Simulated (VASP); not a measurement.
# TeAs (Fm-3m) in VASP: notebook

Runs on TeAs. Level: r2SCAN. Tasks: relaxation of cell and atoms.

Program: VASP 6.6.1. These are calculated values, not measurements. Logs are shortened: lines on timing, memory, paths and dates and some standing lists are left out, and cuts for length are marked.

## 1. The cell of the first run

Symmetry: Fm-3m, No. 225, cubic system. The conventional cell has a = 5.940 Å, b = 5.940 Å, c = 5.940 Å, α = 90.00°, β = 90.00°, γ = 90.00°. Within 3.9 Å of Te (site symmetry m-3m) lie 6 As at 2.97 Å. As (site symmetry m-3m) has 6 Te at 2.97 Å within 3.9 Å.

## 2. Relaxation of cell and atoms, r2SCAN

POSCAR

```
TeAs
1.0
    0.0000000000      2.9700000000      2.9700000000
    2.9700000000      0.0000000000      2.9700000000
    2.9700000000      2.9700000000      0.0000000000
Te As
1 1
Direct
    0.0000000000      0.0000000000      0.0000000000
    0.5000000000      0.5000000000      0.5000000000
```

INCAR.step1

```
ALGO     = Normal         # electronic algorithm
EDIFF    = 1E-5           # SCF threshold, eV
EDIFFG   = -0.005         # ionic threshold
ENCUT    = 550            # plane-wave cutoff, eV
GGA      = PE             # functional
GGA_COMPAT= F            
IBRION   = 2              # ionic algorithm
ISIF     = 3              # what is computed and relaxed
ISMEAR   = 1              # smearing method
LASPH    = T              # aspherical terms in the spheres
LCHARG   = F              # write CHGCAR
LREAL    = F              # projectors in reciprocal space
LWAVE    = T              # write WAVECAR
NELM     = 120            # most SCF steps
NELMIN   = 4            
NSW      = 100            # ionic steps
PREC     = Accurate       # precision mode
SIGMA    = 0.05           # smearing width, eV
```

INCAR.step2

```
ALGO     = Normal         # electronic algorithm
EDIFF    = 1E-7           # SCF threshold, eV
EDIFFG   = -0.03          # ionic threshold
ENCUT    = 550            # plane-wave cutoff, eV
GGA_COMPAT= F            
IBRION   = 2              # ionic algorithm
ISIF     = 3              # what is computed and relaxed
ISMEAR   = 1              # smearing method
ISTART   = 1            
LASPH    = T              # aspherical terms in the spheres
LCHARG   = F              # write CHGCAR
LMIXTAU  = T            
LREAL    = F              # projectors in reciprocal space
LWAVE    = F              # write WAVECAR
METAGGA  = R2SCAN         # meta-GGA
NELM     = 120            # most SCF steps
NELMIN   = 4            
NSW      = 80             # ionic steps
PREC     = Accurate       # precision mode
SIGMA    = 0.05           # smearing width, eV
```

KPOINTS

```
k-points
0
Gamma
  6 6 6
```

Potentials or basis: VASP PAW PBE potentials, release 64 (Te, As).

On the command line:

```bash
> cat potpaw_PBE.64/Te/POTCAR potpaw_PBE.64/As/POTCAR > POTCAR
> cp INCAR.step1 INCAR
> mpirun -np 1 vasp_std > vasp.out
> cp INCAR.step2 INCAR
> mpirun -np 1 vasp_std > vasp.out
```

OUTCAR:

```text
EDIFF = 1E-7
   EDIFFG = -0.03
   ENCUT = 550
   IBRION = 2
   ISIF = 3
   ISMEAR = 1
   ISTART = 1
   LASPH = T
   LREAL = F
   METAGGA = R2SCAN
   NELM = 120
   NELMIN = 4
   NSW = 80
   PREC = Accurate

 ion  position               nearest neighbor table
   1  0.000  0.000  0.000-   2 2.97   2 2.97   2 2.97   2 2.97   2 2.97   2 2.97
   2  0.500  0.500  0.500-   1 2.97   1 2.97   1 2.97   1 2.97   1 2.97   1 2.97

  LATTYP: Found a face centered cubic cell.
 ALAT       =     5.9400000000

  Lattice vectors:

 A1 = (   0.0000000000,   2.9700000000,   2.9700000000)
 A2 = (   2.9700000000,   0.0000000000,   2.9700000000)
 A3 = (   2.9700000000,   2.9700000000,   0.0000000000)

Analysis of symmetry for initial positions (statically):
=====================================================================
 Subroutine PRICEL returns:
 Original cell was already a primitive cell.

 Routine SETGRP: Setting up the symmetry group for a
 face centered cubic supercell.

 Subroutine GETGRP returns: Found 48 space group operations
 (whereof 48 operations were pure point group operations)
 out of a pool of 48 trial point group operations.

The static configuration has the point symmetry O_h .

Analysis of symmetry for dynamics (positions and initial velocities):
=====================================================================
 Subroutine PRICEL returns:
 Original cell was already a primitive cell.

 Routine SETGRP: Setting up the symmetry group for a
 face centered cubic supercell.

 Subroutine GETGRP returns: Found 48 space group operations
 (whereof 48 operations were pure point group operations)
 out of a pool of 48 trial point group operations.

The dynamic configuration has the point symmetry O_h .

 Subroutine INISYM returns: Found 48 space group operations
 (whereof 48 operations are pure point group operations),
 and found     1 'primitive' translations

----------------------------------------------------------------------------------------

                                     Primitive cell

  volume of cell :      52.3961

  direct lattice vectors                    reciprocal lattice vectors
     0.000000000  2.970000000  2.970000000    -0.168350168  0.168350168  0.168350168
     2.970000000  0.000000000  2.970000000     0.168350168 -0.168350168  0.168350168
     2.970000000  2.970000000  0.000000000     0.168350168  0.168350168 -0.168350168

  length of vectors
     4.200214280  4.200214280  4.200214280     0.291591045  0.291591045  0.291591045

  position of ions in fractional coordinates (direct lattice)
     0.000000000  0.000000000  0.000000000
     0.500000000  0.500000000  0.500000000

  ion indices of the primitive-cell ions
   primitive index   ion index
                 1           1
                 2           2

----------------------------------------------------------------------------------------

 KPOINTS: k-points

Automatic generation of k-mesh.
 Grid dimensions read from file:
 generate k-points for:    6    6    6

 Generating k-lattice:

  Cartesian coordinates                     Fractional coordinates (reciprocal lattice)
    -0.028058361  0.028058361  0.028058361     0.166666667  0.000000000  0.000000000
     0.028058361 -0.028058361  0.028058361     0.000000000  0.166666667  0.000000000
     0.028058361  0.028058361 -0.028058361     0.000000000  0.000000000  0.166666667

  Length of vectors
     0.048598508  0.048598508  0.048598508

  Shift w.r.t. Gamma in fractional coordinates (k-lattice)
     0.000000000  0.000000000  0.000000000

 Subroutine IBZKPT returns following result:
 ===========================================

 Found     16 irreducible k-points:

 Following reciprocal coordinates:
            Coordinates               Weight
  0.000000  0.000000  0.000000      1.000000
  0.166667  0.000000  0.000000      8.000000
  0.333333  0.000000  0.000000      8.000000
  0.500000  0.000000  0.000000      4.000000
  0.166667  0.166667  0.000000      6.000000
  0.333333  0.166667  0.000000     24.000000
[... 8 lines left out ...]
 -0.333333  0.333333  0.166667     24.000000
 -0.333333  0.500000  0.166667     12.000000
   k-points           NKPTS =     16   k-points in BZ     NKDIM =     16   number of bands    NBANDS=      9
   number of dos      NEDOS =    301   number of ions     NIONS =      2
   total plane-waves  NPLWV =  32768
   dimension x,y,z NGX =    32 NGY =   32 NGZ =   32
   dimension x,y,z NGXF=    64 NGYF=   64 NGZF=   64
   ions per type =               1   1
   NGX,Y,Z   is equivalent  to a cutoff of  12.67, 12.67, 12.67 a.u.
   NGXF,Y,Z  is equivalent  to a cutoff of  25.33, 25.33, 25.33 a.u.
 SYSTEM =  unknown system
   PREC   = accura    normal or accurate (medium, high low for compatibility)
   ISTART =      1    job   : 0-new  1-cont  2-samecut
   ICHARG =      0    charge: 1-file 2-atom 10-const
   ISPIN  =      1    spin polarized calculation?
   LNONCOLLINEAR =      F non collinear calculations
   LSORBIT =      F    spin-orbit coupling
   LASPH  =      T    aspherical Exc in radial PAW
   ENCUT  =  550.0 eV  40.42 Ry    6.36 a.u.   8.03  8.03  8.03*2*pi/ulx,y,z
   NELM   =    120;   NELMIN=  4; NELMDL=  0     # of ELM steps
   EDIFF  = 0.1E-06   stopping-criterion for ELM
   LREAL  =      F    real-space projection
   EDIFFG = -.3E-01   stopping-criterion for IOM
   NSW    =     80    number of steps for IOM
   IBRION =      2    ionic relax: 0-MD 1-quasi-New 2-CG
   NFREE  =      1    steps in history (QN), initial steepest desc. (CG)
   ISIF   =      3    stress and relaxation
   ISYM   =      2    0-nonsym 1-usesym 2-fastsym
   POTIM  = 0.5000    time-step for ionic-motion
   TEBEG  =    0.0;   TEEND  =   0.0 temperature during run
   PSTRESS=    0.0 pullay stress
   NELECT =      11.0000    total number of electrons
   NUPDOWN=      -1.0000    fix difference up-down
   EMIN   =  10.00;   EMAX   =-10.00  energy-range for DOS
   EFERMI =   0.00;   METHOD = LEGACY
   ISMEAR =     1;   SIGMA  =   0.05  broadening in eV -4-tet -1-fermi 0-gaus
   EFERMI_NEDOS =   21; number of points for ismear=-14 and -15
   IALGO  =     38    algorithm
   IMIX   =      4    mixing-type and parameters
     AMIX     =   0.40;   BMIX     =  1.00
     AMIX_MAG =   1.60;   BMIX_MAG =  1.00
  volume/ion in A,a.u.               =      26.20       176.79
  Fermi-wavevector in a.u.,A,eV,Ry     =   0.972985  1.838674 12.880621  0.946699
  Thomas-Fermi vector in A             =   2.103327
   LORBIT       =      0    0 simple, 1 ext, 2 COOP (PROOUT), +10 PAW based schemes
   METAGGA = R2SCAN    functional components
   LHFCALC =     F    Hartree Fock is set to
   AEXX    =    0.0000 exact exchange contribution
   IVDW    =     0    specifies the selected vdW correction
   LEPSILON=     F    determine dielectric tensor
   LRPA    =     F    only Hartree local field effects (RPA)
 conjugate gradient relaxation of ions
 non-spin polarized calculation
 Methfessel and Paxton  Order N= 1 SIGMA  =   0.05
  energy-cutoff  :      550.00
  volume of cell :       52.40
 maximum number of plane-waves:      1572
   NGX = 17   NGY = 17   NGZ = 17

--------------------------------------- Ionic step        1  -------------------------------------------

 number of electron      11.0000000 magnetization

 Free energy of the ion-electron system (eV)
  ---------------------------------------------------
  ext. energy  EPLUGINS =         0.00000000
  ---------------------------------------------------
  free energy    TOTEN  =       -39.85481306 eV

  energy without entropy =      -39.85448472  energy(sigma->0) =      -39.85470361

------------------------ aborting loop because EDIFF is reached ----------------------------------------

  FORCE on cell =-STRESS in cart. coord.  units (eV):
  Direction    XX          YY          ZZ          XY          YZ          ZX
  --------------------------------------------------------------------------------------
  -------------------------------------------------------------------------------------
  Total       -0.6435037     -0.6435037     -0.6435037     -0.0000000     -0.0000000      0.0000000
  in kB      -19.6771553    -19.6771553    -19.6771553     -0.0000000     -0.0000000      0.0000000
  external PRESSURE =     -19.6771553 kB  Pullay stress =       0.0000000 kB

 VOLUME and BASIS-vectors are now :
 -----------------------------------------------------------------------------
  energy-cutoff  :      550.00
  volume of cell :       52.40
      direct lattice vectors                 reciprocal lattice vectors
     0.000000000  2.970000000  2.970000000    -0.168350168  0.168350168  0.168350168
     2.970000000  0.000000000  2.970000000     0.168350168 -0.168350168  0.168350168
     2.970000000  2.970000000  0.000000000     0.168350168  0.168350168 -0.168350168
[... 37 lines left out ...]
 POSITION                                       TOTAL-FORCE (eV/Angst)
 -----------------------------------------------------------------------------------
      2.92390      5.84780      2.92390        -0.000000      0.000000      0.000000
      2.92390      2.92390      2.92390         0.000000     -0.000000     -0.000000
 -----------------------------------------------------------------------------------
    total drift:                               -0.000000     -0.000000     -0.000000

  FREE ENERGIE OF THE ION-ELECTRON SYSTEM (eV)
  ---------------------------------------------------
  free  energy   TOTEN  =       -39.8609276903 eV

  energy  without entropy=      -39.8605993719  energy(sigma->0) =      -39.86081825

--------------------------------------- Ionic step        3  -------------------------------------------

 number of electron      11.0000000 magnetization

 Free energy of the ion-electron system (eV)
  ---------------------------------------------------
  ext. energy  EPLUGINS =         0.00000000
  ---------------------------------------------------
  free energy    TOTEN  =       -39.86444732 eV

  energy without entropy =      -39.86411899  energy(sigma->0) =      -39.86433788

 E-fermi :   6.8033     XC(G=0): -10.3771

 val. band max:        6.4063609162   @ k =  -0.1667   0.1667   0.0000
 cond. band min:       6.8328982173   @ k =  -0.3333   0.1667   0.0000
 fundamental gap:      0.4265373011
 Fermi energy:         6.8032681816

 k-point     1 :       0.0000    0.0000    0.0000
  band No.  band energies     occupation
      1      -8.4575      2.00000
      2      -0.3650      2.00000
      3       3.7485      2.00000
      4       3.7485      2.00000
      5       3.7485      2.00000
      6       9.1299      0.00000
      7       9.1299      0.00000
      8       9.1299      0.00000
      9      11.9272      0.00000

 k-point     2 :       0.1667    0.0000    0.0000
  band No.  band energies     occupation
      1      -8.1288      2.00000
      2      -1.4895      2.00000
      3       3.8342      2.00000
      4       3.8342      2.00000
      5       4.3187      2.00000
      6       7.9946      0.00000
      7       7.9946      0.00000
      8       8.3132      0.00000
      9      11.9662      0.00000
[... 188 lines left out ...]
 POSITION                                       TOTAL-FORCE (eV/Angst)
 -----------------------------------------------------------------------------------
      0.00000     -0.00000      0.00000        -0.000000      0.000000      0.000000
      2.94095      2.94095      2.94095         0.000000      0.000000     -0.000000
 -----------------------------------------------------------------------------------
    total drift:                                0.000000     -0.000000     -0.000000

  FREE ENERGIE OF THE ION-ELECTRON SYSTEM (eV)
  ---------------------------------------------------
  free  energy   TOTEN  =       -39.8644473188 eV

  energy  without entropy=      -39.8641189894  energy(sigma->0) =      -39.86433788

 reached required accuracy - stopping structural energy minimisation
```

Wall time 57 s (1 thread of Intel Xeon 6975P-C (Granite Rapids), shared host); peak memory 0.2 GiB.

Results:

| Item | Value |
| --- | --- |
| Free energy | -39.8644 eV |
| Relaxed volume | 25.44 Å³/atom |
| Relaxed cell | a = 4.159 Å, b = 4.159 Å, c = 4.159 Å, α = 60.00°, β = 60.00°, γ = 60.00° |
| Space group after relaxing (to 0.1 Å) | Fm-3m (No. 225) |
| Energy gained by relaxing | 4.8 meV/atom |
| Ionic steps | 3 |
| Pressure after relaxing | 0.0 GPa |
| Band gap on the k mesh | zero (an odd number of electrons rules out a gap without spin polarisation) |

Step by step:
```tsv
step	energy change (eV)	largest force (eV/Å)	pressure (GPa)	volume (Å³)
1	0.0000	0.0000	-1.97	52.40
2	-0.0061	0.0000	1.31	49.99
3	-0.0096	0.0000	0.01	50.87
```

Final structure:
```
Te As
1.0
     0.00000    2.94095    2.94095
     2.94095    0.00000    2.94095
     2.94095    2.94095    0.00000
Te As
1 1
Direct
  0.00000 0.00000 0.00000
  0.50000 0.50000 0.50000
```

Levels at points of the mesh, in eV from the Fermi level:
```csv
k point,band 2,band 3,band 4,band 5,band 6,band 7,band 8,band 9
"(0.00, 0.00, 0.00)",-7.17,-3.05,-3.05,-3.05,2.33,2.33,2.33,5.12
"(0.50, 0.00, 0.00)",-12.14,-2.05,-2.05,-1.57,-1.57,-1.36,-0.55,8.84
"(0.50, 0.50, 0.00)",-10.05,-7.12,-5.01,-5.01,2.23,4.24,4.24,6.07
```

Caveat: the PAW data sets were made with another functional, which shifts forces and pressure a little; spin-orbit coupling is left out, which moves the levels of the heavy elements.

(Continued in part 2 of 3.)
